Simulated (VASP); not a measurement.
Method: PBEsol GGA, VASP's PBE PAW potentials (set 64) (plane waves; VASP).

VASP ran on this input.

**INCAR**
```
# general
SYSTEM  = Cu3N
PREC    = Accurate
ENCUT   = 520
LREAL   = .FALSE.
LASPH   = .TRUE.

# electronic loop
EDIFF   = 1E-6
NELM    = 100
ALGO    = Normal
LMAXMIX = 4

# smearing
ISMEAR  = 0
SIGMA   = 0.05

# functional
GGA     = PS

# ions
IBRION  = 2
NSW     = 60
ISIF    = 3
EDIFFG  = -0.02

# output
LWAVE   = .FALSE.
LCHARG  = .FALSE.
```

### POSCAR
```
Cu3N
1
    3.7700061665     0.0000000000     0.0000000000
    0.0000000000     3.7700061665     0.0000000000
    0.0000000000     0.0000000000     3.7700061665
Cu N
3 1
Direct
  0.0000000000   0.0000000000   0.5000000000
  0.5000000000   0.0000000000   0.0000000000
  0.0000000000   0.5000000000   0.0000000000
  0.0000000000   0.0000000000   0.0000000000
```

KPOINTS:
```
Automatic mesh
0
Gamma
5 5 5
0 0 0
```

POTCAR, in this order: Cu N (PBE.64 set). Program: vasp_std.

The run wrote:

### OSZICAR
```
       N       E                     dE             d eps       ncg     rms          rms(c)
DAV:   1     0.288450303430E+03    0.28845E+03   -0.17935E+04   460   0.260E+03
DAV:   2     0.911057047397E+01   -0.27934E+03   -0.27250E+03   460   0.410E+02
DAV:   3    -0.241956001656E+02   -0.33306E+02   -0.32628E+02   655   0.174E+02
DAV:   4    -0.253927194341E+02   -0.11971E+01   -0.11923E+01   639   0.367E+01
DAV:   5    -0.254063724641E+02   -0.13653E-01   -0.13651E-01   699   0.377E+00    0.166E+01
DAV:   6    -0.230342504732E+02    0.23721E+01   -0.56562E+01   595   0.168E+02    0.105E+01
DAV:   7    -0.204567479031E+02    0.25775E+01   -0.12277E+01   544   0.897E+01    0.272E+00
DAV:   8    -0.204924547506E+02   -0.35707E-01   -0.99060E-01   655   0.815E+00    0.152E+00
DAV:   9    -0.204594811911E+02    0.32974E-01   -0.50097E-02   634   0.337E+00    0.357E-01
DAV:  10    -0.204581455935E+02    0.13356E-02   -0.15235E-02   651   0.220E+00    0.142E-01
DAV:  11    -0.204578339398E+02    0.31165E-03   -0.29246E-03   722   0.854E-01    0.526E-02
DAV:  12    -0.204577501353E+02    0.83805E-04   -0.56402E-04   771   0.262E-01    0.222E-02
DAV:  13    -0.204577514190E+02   -0.12837E-05   -0.42852E-05   640   0.753E-02    0.688E-03
DAV:  14    -0.204577514382E+02   -0.19188E-07   -0.21708E-06   457   0.137E-02
   1 F= -.20457751E+02 E0= -.20457751E+02  d E =-.204578E+02
```

File OUTCAR:
```
------------------------ aborting loop because EDIFF is reached ----------------------------------------
  FORCE on cell =-STRESS in cart. coord.  units (eV):
  Direction    XX          YY          ZZ          XY          YZ          ZX
  --------------------------------------------------------------------------------------
  Total       -0.0309484     -0.0309484     -0.0309484     -0.0000000     -0.0000000      0.0000000
  in kB       -0.9253851     -0.9253851     -0.9253851     -0.0000000     -0.0000000      0.0000000
  external PRESSURE =      -0.9253851 kB  Pullay stress =       0.0000000 kB
  volume of cell :       53.58
      direct lattice vectors                 reciprocal lattice vectors
     3.770006166  0.000000000  0.000000000     0.265251556  0.000000000  0.000000000
     0.000000000  3.770006166  0.000000000     0.000000000  0.265251556  0.000000000
     0.000000000  0.000000000  3.770006166     0.000000000  0.000000000  0.265251556
  FREE ENERGIE OF THE ION-ELECTRON SYSTEM (eV)
  ---------------------------------------------------
  free  energy   TOTEN  =       -20.4577514382 eV

  energy  without entropy=      -20.4577514382  energy(sigma->0) =      -20.45775144

 reached required accuracy - stopping structural energy minimisation
```
(Selected blocks of OUTCAR.)

The structure comes from a computed database's Cu3N entry (Pm-3m); how it stands against other phases isn't given here. It was relaxed first. The start is the result of an earlier pass.
